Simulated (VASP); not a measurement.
Consider the following.

```yaml
crystal:
  lattice:
    - [0.00000, 1.98674, 2.08588]
    - [2.06173, 0.00000, 2.08588]
    - [2.06173, 1.98674, 0.00000]
  atoms:
    - { symbol: Ag, position: [0.00000, 0.00000, 0.00000] }
```

Computed with PBE GGA, VASP's PBE PAW potentials (set 64) (plane waves; VASP). Numerical set-up: 400 eV cut-off, 14×14×14 Γ-centred mesh, first-order Methfessel-Paxton smearing of 0.10 eV, potentials Ag.

Give the stress tensor in GPa (positive for a compressed cell).

```
3.94  0.00  0.00
0.00  4.77  0.00
0.00  0.00  3.32
```
The pressure is its mean diagonal, 4.01 GPa.

The compound is Ag in the fcc structure. The cell was not relaxed at this level, and the lattice is strained from cubic to orthorhombic (Fmmm).
